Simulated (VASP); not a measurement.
# VBiO4 with r2SCAN: from relaxation to properties, part 3 of 5

Aim: relax VBiO4, then compute properties on the relaxed cell. The start is a computed cell from the Materials Project.

VASP 6.6.1, plane waves and PAW; the level of theory is named at each step.

So far, gap on the k-mesh (eV): step 2 (full relaxation (r2SCAN)) 2.53. The relaxed cell has a = 5.129, c = 11.619 Å (conventional setting).

### 4. Bands along the symmetry lines (r2SCAN)

Level of this step: r2SCAN, spin-polarised from a ferromagnetic start; plane waves and PAW (V_sv, Bi_d, O) (VASP).

Levels along the symmetry lines show where the bands peak and cross; KPOINTS_OPT computes them in the converged potential.

File INCAR:

```
SYSTEM = VBiO4
PREC = Accurate
ENCUT = 520
EDIFF = 1E-06
NELM = 100
ISMEAR = 0
SIGMA = 0.05
LREAL = .FALSE.
ALGO = Normal
METAGGA = R2SCAN
LASPH = .TRUE.
NBANDS = 89
ISPIN = 2
MAGMOM = 2 2 0 0 0 0 0 0 0 0 0 0
LMAXMIX = 4
LORBIT = 11
LWAVE = .FALSE.
LCHARG = .FALSE.
KPAR = 8
```

File POSCAR:

```
VBiO4
1.0
   -5.1288868774      0.0000011281      0.0000000000
    0.0000011281      5.1288868774      0.0000000000
    2.5644428747     -2.5644440027     -5.8096790439
V Bi O
2 2 8
Direct
    0.5000000000      0.5000000000      0.0000000000
    0.2500000000      0.7500000000      0.5000000000
    0.0000000000      0.0000000000      0.0000000000
    0.7500000000      0.2500000000      0.5000000000
    0.4392454575      0.3300775793      0.1580624155
    0.0800775793      0.9688169581      0.6580624155
    0.5779848363      0.6892454575      0.6580624155
    0.7188169581      0.8279848363      0.1580624155
    0.0311830419      0.4220151637      0.3419375845
    0.1720151637      0.5607545425      0.8419375845
    0.3107545425      0.9199224207      0.3419375845
    0.6699224207      0.2811830419      0.8419375845
```

File KPOINTS:

```
Automatic mesh
0
Gamma
4 4 4
0 0 0
```

File KPOINTS_OPT:

```
Line mode
12
Line-mode
Reciprocal
  0.00000000   0.00000000   0.00000000 GAMMA
  0.50000000   0.50000000  -0.50000000 X

  0.50000000   0.50000000  -0.50000000 X
  0.59742086   0.40257914  -0.50000000 Y

  0.59742086   0.40257914  -0.50000000 Y
  0.59742086   0.00000000  -0.29871043 S

  0.59742086   0.00000000  -0.29871043 S
  0.00000000   0.00000000   0.00000000 GAMMA

  0.00000000   0.00000000   0.00000000 GAMMA
  0.00000000   0.00000000   0.50000000 Z

  0.00000000   0.00000000   0.50000000 Z
  0.40257914   0.00000000   0.29871043 S1

  0.40257914   0.00000000   0.29871043 S1
  0.50000000   0.00000000   0.00000000 N

  0.50000000   0.00000000   0.00000000 N
  0.50000000   0.50000000  -0.25000000 P

  0.50000000   0.50000000  -0.25000000 P
  0.40257914   0.40257914   0.09742086 Y1

  0.40257914   0.40257914   0.09742086 Y1
  0.00000000   0.00000000   0.50000000 Z

  0.50000000   0.50000000  -0.50000000 X
  0.50000000   0.50000000  -0.25000000 P
```

PAW data sets: V_sv, Bi_d and O (PBE family, release 64).

Run with:

```sh
> mpirun -np 8 vasp_std
```

The program printed:

```text
[banner, memory and clock lines left out]
running    8 mpi-ranks, on    1 nodes
 distrk:  each k-point on    1 cores,    8 groups
 distr:  one band on    1 cores,    1 groups

 POSCAR found type information on POSCAR V BiO
 POSCAR found :  3 types and      12 ions
 [... a notice as in an earlier step ...]

 [... a notice as in an earlier step ...]

 LDA part: xc-table for (None), standard interpolation
 POSCAR, INCAR and KPOINTS ok, starting setup
 FFT: planning ... GRIDC
 FFT: planning ... GRID_SOFT
 FFT: planning ... GRID
 WAVECAR not read
 entering main loop
       N       E                     dE             d eps       ncg     rms          rms(c)
DAV:   1     0.134997015774E+04    0.13500E+04   -0.51227E+04  5000   0.140E+03
DAV:   2    -0.486583462252E+02   -0.13986E+04   -0.12673E+04  5176   0.447E+02
DAV:   3    -0.263508582376E+03   -0.21485E+03   -0.20467E+03  5302   0.181E+02
DAV:   4    -0.274062770762E+03   -0.10554E+02   -0.10469E+02  5744   0.424E+01
DAV:   5    -0.274358061427E+03   -0.29529E+00   -0.29518E+00  6624   0.736E+00    0.759E+01
DAV:   6    -0.225906571321E+03    0.48451E+02   -0.50859E+01  5657   0.765E+01    0.328E+01
DAV:   7    -0.224451797539E+03    0.14548E+01   -0.52910E+01  5219   0.614E+01    0.334E+01
DAV:   8    -0.219165697846E+03    0.52861E+01   -0.38298E+00  5296   0.135E+01    0.129E+01
DAV:   9    -0.218511554668E+03    0.65414E+00   -0.10823E+00  5951   0.645E+00    0.502E+00
DAV:  10    -0.218527404087E+03   -0.15849E-01   -0.20483E-01  5845   0.281E+00    0.186E+00
DAV:  11    -0.218527746106E+03   -0.34202E-03   -0.80264E-02  5292   0.156E+00    0.720E-01
DAV:  12    -0.218522210974E+03    0.55351E-02   -0.10568E-02  6231   0.774E-01    0.310E-01
DAV:  13    -0.218522776742E+03   -0.56577E-03   -0.14661E-03  5567   0.161E-01    0.111E-01
DAV:  14    -0.218522925922E+03   -0.14918E-03   -0.33100E-04  6239   0.140E-01    0.166E-01
DAV:  15    -0.218522822517E+03    0.10341E-03   -0.12545E-04  5413   0.952E-02    0.251E-02
DAV:  16    -0.218522821356E+03    0.11604E-05   -0.20894E-05  5848   0.217E-02    0.666E-03
DAV:  17    -0.218522821453E+03   -0.96707E-07   -0.22612E-06  4301   0.904E-03
   1 F= -.21852282E+03 E0= -.21852282E+03  d E =-.171744E-10  mag=    -0.0000
 Start KPOINTS_OPT (optional k-point list driver)
k-point batch [1-14\132]
       N       E                     dE             ncg
DAV:   1     0.493436812360E+04   -0.18944E+05     5008
DAV:   2    -0.136811154185E+05   -0.18615E+05     5232
DAV:   3    -0.164773022990E+05   -0.27962E+04     5383
DAV:   4    -0.166143982291E+05   -0.13710E+03     5712
DAV:   5    -0.166178919722E+05   -0.34937E+01     6776
DAV:   6    -0.166179623387E+05   -0.70367E-01     6255
DAV:   7    -0.166179645542E+05   -0.22154E-02     7007
DAV:   8    -0.166179645823E+05   -0.28132E-04     6336
DAV:   9    -0.166179645827E+05   -0.39809E-06     3871
[...]
k-point batch [127-132\132]
       N       E                     dE             ncg
DAV:   1     0.230905213194E+05   -0.15552E+05     2152
DAV:   2     0.150917255778E+05   -0.79988E+04     2240
DAV:   3     0.138760171775E+05   -0.12157E+04     2285
DAV:   4     0.138146948135E+05   -0.61322E+02     2488
DAV:   5     0.138131428212E+05   -0.15520E+01     2831
DAV:   6     0.138131128838E+05   -0.29937E-01     2640
DAV:   7     0.138131122308E+05   -0.65297E-03     2984
DAV:   8     0.138131122200E+05   -0.10805E-04     2592
DAV:   9     0.138131122198E+05   -0.14796E-06     1616
```

Elapsed: 9.2 min, on 8 MPI ranks of Intel Xeon 6975P-C (Granite Rapids), shared host; peak memory 5.7 GiB.

OUTCAR, selected parts (step 4):

```text
 Found     14 irreducible k-points:

   k-points           NKPTS =     14   k-points in BZ     NKDIM =     14   number of bands    NBANDS=     89

   NELECT =     104.0000    total number of electrons

 E-fermi :   4.6205

 spin component 1
 k-point     1 :       0.0000    0.0000    0.0000
  band No.  band energies     occupation
    ...
     48       2.8159      1.00000
     49       3.4991      1.00000
     50       3.7239      1.00000
     51       3.7239      1.00000
     52       3.9580      1.00000
     53       7.1683      0.00000
     54       7.6246      0.00000
     55       7.8666      0.00000
     56       8.1261      0.00000
     57       8.8737      0.00000
    ...

 k-point     2 :       0.2500    0.0000   -0.0000
  band No.  band energies     occupation
    ...
     48       3.1420      1.00000
     49       3.5771      1.00000
     50       3.6124      1.00000
     51       3.6822      1.00000
     52       4.0424      1.00000
     53       7.1991      0.00000
     54       7.5252      0.00000
     55       7.6684      0.00000
     56       7.8071      0.00000
     57       8.5614      0.00000
    ...

 k-point     3 :       0.5000    0.0000   -0.0000
  band No.  band energies     occupation
    ...
     48       3.2274      1.00000
     49       3.3101      1.00000
     50       3.4381      1.00000
     51       3.9191      1.00000
     52       4.3408      1.00000
     53       6.9323      0.00000
     54       7.3735      0.00000
     55       7.7766      0.00000
     56       7.7840      0.00000
     57       8.5091      0.00000
    ...

 k-point     4 :       0.2500    0.2500   -0.0000
  band No.  band energies     occupation
    ...
     48       3.2454      1.00000
     49       3.3998      1.00000
     50       3.6062      1.00000
     51       3.7684      1.00000
     52       4.1931      1.00000
     53       7.2320      0.00000
     54       7.4511      0.00000
     55       7.7069      0.00000
     56       7.9488      0.00000
     57       8.3612      0.00000
    ...

  Total        0.0479952      0.0479952     -0.0124928      0.0000087      0.0000000      0.0000000
  in kB        0.5031646      0.5031646     -0.1309703      0.0000914      0.0000000      0.0000000
  external PRESSURE =       0.2917863 kB  Pullay stress =       0.0000000 kB

 POSITION                                       TOTAL-FORCE (eV/Angst)
 -----------------------------------------------------------------------------------
     -2.56444      2.56444      0.00000        -0.000000     -0.000000     -0.000000
      0.00000      2.56444     -2.90484         0.000000     -0.000000     -0.000000
      0.00000      0.00000      0.00000         0.000000     -0.000000     -0.000000
     -2.56444      0.00000     -2.90484        -0.000000     -0.000000     -0.000000
     -1.84750      1.28759     -0.91829        -0.000639     -0.006809      0.001342
      1.27686      3.28139     -3.82313         0.006809     -0.000639      0.001342
     -1.27685      1.84750     -3.82313        -0.006809      0.000639      0.001342
     -3.28139      3.84130     -0.91829         0.000639      0.006809      0.001342
      0.71695      1.28759     -1.98655        -0.000639     -0.006809     -0.001342
      1.27686      0.71695     -4.89139         0.006809     -0.000639     -0.001342
     -0.71694      3.84130     -1.98655         0.000639      0.006809     -0.001342
     -1.27686     -0.71695     -4.89139        -0.006809      0.000639     -0.001342
 -----------------------------------------------------------------------------------
    total drift:                               -0.000000      0.000000      0.000000

  FREE ENERGIE OF THE ION-ELECTRON SYSTEM (eV)
  ---------------------------------------------------
  free  energy   TOTEN  =      -218.5228214531 eV

  energy  without entropy=     -218.5228214531  energy(sigma->0) =     -218.52282145

 total charge
# of ion       s       p       d       tot
------------------------------------------
    1        2.390   6.420   3.164  11.975
    2        2.390   6.420   3.164  11.975
    3        1.668   0.662  10.010  12.340
    4        1.668   0.662  10.010  12.340
    5        1.587   3.458   0.000   5.045
    6        1.587   3.458   0.000   5.045
    7        1.587   3.458   0.000   5.045
    8        1.587   3.458   0.000   5.045
    9        1.587   3.458   0.000   5.045
   10        1.587   3.458   0.000   5.045
   11        1.587   3.458   0.000   5.045
   12        1.587   3.458   0.000   5.045
--------------------------------------------------
tot         20.817  41.826  26.348  88.991

 magnetization (x)
# of ion       s       p       d       tot
------------------------------------------
    1       -0.000  -0.000   0.000  -0.000
    2       -0.000  -0.000   0.000  -0.000
    3        0.000   0.000   0.000   0.000
    4        0.000   0.000   0.000   0.000
    5        0.000   0.000   0.000   0.000
    6        0.000   0.000   0.000   0.000
    7        0.000   0.000   0.000   0.000
    8        0.000   0.000   0.000   0.000
    9        0.000   0.000   0.000   0.000
   10        0.000   0.000   0.000   0.000
   11        0.000   0.000   0.000   0.000
   12        0.000   0.000   0.000   0.000
--------------------------------------------------
tot          0.000   0.000   0.000   0.000

[... 8 parts as in an earlier step ...]

[... 8 further parts left out ...]
```

Spin-orbit coupling is off here; with elements this heavy it splits and shifts levels by tenths of an eV or more. The cell is typed on its shortest vectors, so the axes of tensors and the coordinates of k-points follow the printed cell and not the standard setting.

Numbers from this step:

```yaml
bands: 89
fermi_energy: 4.620 eV
pressure: 0.02918 GPa
least_gap_on_mesh_and_path: 2.430 eV
least_direct_gap_on_mesh_and_path: 2.508 eV
valence_top_at_k: 0.3182, 0.3182, -0.3182
conduction_bottom_at_k: 0.4888, 0, -0.2444
least_direct_gap_at_k: 0.4345, 0, -0.2172
```

Both spin channels agree. Electronic bands along the path, in eV, zero at the valence-band top; v1 is the highest filled band, c1 the lowest empty one:

| point | v4 | v3 | v2 | v1 | c1 | c2 | c3 | c4 |
| --- | --- | --- | --- | --- | --- | --- | --- | --- |
| Γ | -1.00 | -0.78 | -0.78 | -0.54 | 2.67 | 3.12 | 3.37 | 3.63 |
| 0.45 of the way | -1.16 | -1.06 | -0.69 | -0.22 | 2.80 | 2.95 | 3.03 | 3.32 |
| X | -1.02 | -1.02 | -0.34 | -0.34 | 3.04 | 3.04 | 3.29 | 3.29 |
| 0.55 of the way | -1.08 | -0.98 | -0.35 | -0.35 | 2.93 | 3.10 | 3.30 | 3.33 |
| Y | -1.12 | -0.97 | -0.38 | -0.37 | 2.84 | 3.11 | 3.32 | 3.39 |
| 0.45 of the way | -1.05 | -1.04 | -0.62 | -0.34 | 2.76 | 2.84 | 3.36 | 3.40 |
| S | -1.00 | -1.00 | -0.63 | -0.38 | 2.54 | 2.85 | 3.30 | 3.37 |
| 0.45 of the way | -1.08 | -0.94 | -0.81 | -0.20 | 2.61 | 3.02 | 3.12 | 3.16 |
| Γ | -1.00 | -0.78 | -0.78 | -0.54 | 2.67 | 3.12 | 3.37 | 3.63 |
| 0.55 of the way | -1.14 | -0.83 | -0.83 | -0.74 | 2.85 | 3.17 | 3.26 | 3.61 |
| Z | -1.03 | -1.03 | -0.85 | -0.85 | 3.20 | 3.20 | 3.28 | 3.28 |
| 0.55 of the way | -1.03 | -0.92 | -0.78 | -0.69 | 2.94 | 2.98 | 3.31 | 3.31 |
| S1 | -1.00 | -1.00 | -0.63 | -0.38 | 2.54 | 2.85 | 3.30 | 3.37 |
| 0.45 of the way | -1.17 | -1.01 | -0.61 | -0.23 | 2.47 | 2.86 | 3.27 | 3.35 |
| N | -1.19 | -1.06 | -0.58 | -0.16 | 2.43 | 2.87 | 3.28 | 3.28 |
| 0.55 of the way | -1.24 | -0.97 | -0.56 | -0.12 | 2.62 | 3.06 | 3.25 | 3.38 |
| P | -1.01 | -1.01 | -0.34 | -0.34 | 3.03 | 3.03 | 3.28 | 3.28 |
| 0.55 of the way | -1.09 | -0.96 | -0.40 | -0.30 | 2.93 | 3.09 | 3.28 | 3.35 |
| Y1 | -1.12 | -0.97 | -0.38 | -0.37 | 2.84 | 3.11 | 3.32 | 3.39 |
| 0.45 of the way | -0.93 | -0.93 | -0.71 | -0.58 | 2.76 | 3.12 | 3.32 | 3.32 |
| Z | -1.03 | -1.03 | -0.85 | -0.85 | 3.20 | 3.20 | 3.28 | 3.28 |
| jump to X | -1.02 | -1.02 | -0.34 | -0.34 | 3.04 | 3.04 | 3.29 | 3.29 |
| 0.45 of the way | -1.01 | -1.01 | -0.34 | -0.34 | 3.04 | 3.04 | 3.29 | 3.29 |
| P | -1.01 | -1.01 | -0.34 | -0.34 | 3.03 | 3.03 | 3.28 | 3.28 |

Of the projections kept (V, Bi, O), the largest for each band there; the rest of the weight can lie on other orbitals:

| point | v4 | v3 | v2 | v1 | c1 | c2 | c3 | c4 |
| --- | --- | --- | --- | --- | --- | --- | --- | --- |
| Γ | O 0.69 | O 0.94 | O 0.94 | O 0.89 | V 0.79 | V 0.76 | V 0.76 | V 0.69 |
| X | O 0.95 | O 0.95 | O 0.74 | O 0.74 | V 0.76 | V 0.76 | V 0.74 | V 0.74 |
| Y | O 0.89 | O 0.95 | O 0.77 | O 0.73 | V 0.75 | V 0.78 | V 0.77 | V 0.70 |
| S | O 0.94 | O 0.91 | O 0.84 | O 0.70 | V 0.80 | V 0.77 | V 0.75 | V 0.78 |
| Γ | O 0.69 | O 0.94 | O 0.94 | O 0.89 | V 0.79 | V 0.76 | V 0.76 | V 0.69 |
| Z | O 0.81 | O 0.81 | O 0.93 | O 0.93 | V 0.76 | V 0.76 | V 0.78 | V 0.78 |

The path lowers the gap by 0.10 eV against the mesh alone, so a band edge lies off the mesh.

(Part 3 of 5 ends here.)

[Lines on the potential files, build, host, timing and source positions are cut from VASP's logs without a mark.]

[Logs are printed without paths, hosts, clocks, repeated set-up lines and the standing remarks that a program may print on its own settings, such as how far it seeks lower states.]

[Hosts, paths, dates, database ids (printed as entryN), source tags and the programs' standing remarks are cut or masked in the printed files.]

[A measured line is paired with the nearest computed mode of its activity, which favours agreement.]

[In band tables of VASP the shares of atoms and orbitals are scaled to a sum of 1 inside the atoms' spheres.]
